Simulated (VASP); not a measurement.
Level of theory: PBE GGA, VASP's PBE PAW potentials (set 64) (plane waves; VASP).

VASP ran on this input.

KPOINTS:
```
Regular mesh
0
gamma
  5 5 4
0 0 0
```

### INCAR
```
# general
SYSTEM =TlI
PREC   =Accurate
ENCUT  =400
LREAL  =.False.
LASPH  =.True.

# electronic loop
EDIFF  =1E-6
NELM   =100
ALGO   =Normal
LMAXMIX=4

# smearing
ISMEAR =0
SIGMA  =0.05

# functional
GGA    =PE

# output
LWAVE  =.False.
LCHARG =.True.
```

POSCAR:
```
TlI
7.137570
  0.3318036471  -0.9433485004   0.0000000000
  0.3318036471   0.9433485004   0.0000000000
  0.0000000000   0.0000000000   0.7410823811
Tl I
2 2
Direct
  0.3835488872   0.6164511128   0.7500000000
  0.6164511128   0.3835488872   0.2500000000
  0.1336784144   0.8663215856   0.7500000000
  0.8663215856   0.1336784144   0.2500000000
```

POTCAR, in this order: Tl_d I (PBE.64 set). Program: vasp_std.

Problem. What does the run give for the energy per atom (σ→0)?

Solution. 
```
Item                            Value
---------------------  --------------
energy per atom (σ→0)  -2.533 eV/atom
```

### OSZICAR
```
...
DAV:   7    -0.101280097216E+02    0.28152E-01   -0.31816E-01  1504   0.214E+00    0.108E+00
DAV:   8    -0.101329112290E+02   -0.49015E-02   -0.47871E-02  1408   0.125E+00    0.305E-01
DAV:   9    -0.101321875016E+02    0.72373E-03   -0.20863E-03  1592   0.288E-01    0.174E-01
DAV:  10    -0.101322580905E+02   -0.70589E-04   -0.18623E-03  1464   0.216E-01    0.806E-02
DAV:  11    -0.101323597787E+02   -0.10169E-03   -0.30176E-04  1448   0.888E-02    0.235E-02
DAV:  12    -0.101323640834E+02   -0.43047E-05   -0.16140E-05  1624   0.219E-02    0.721E-03
DAV:  13    -0.101323633629E+02    0.72049E-06   -0.45470E-06  1192   0.127E-02
   1 F= -.10132363E+02 E0= -.10132363E+02  d E =-.903560E-12
```

The structure comes from a computed database's TlI entry (Cmcm); how it stands against other phases isn't given here. It was relaxed first, which changed the volume by +5 %.
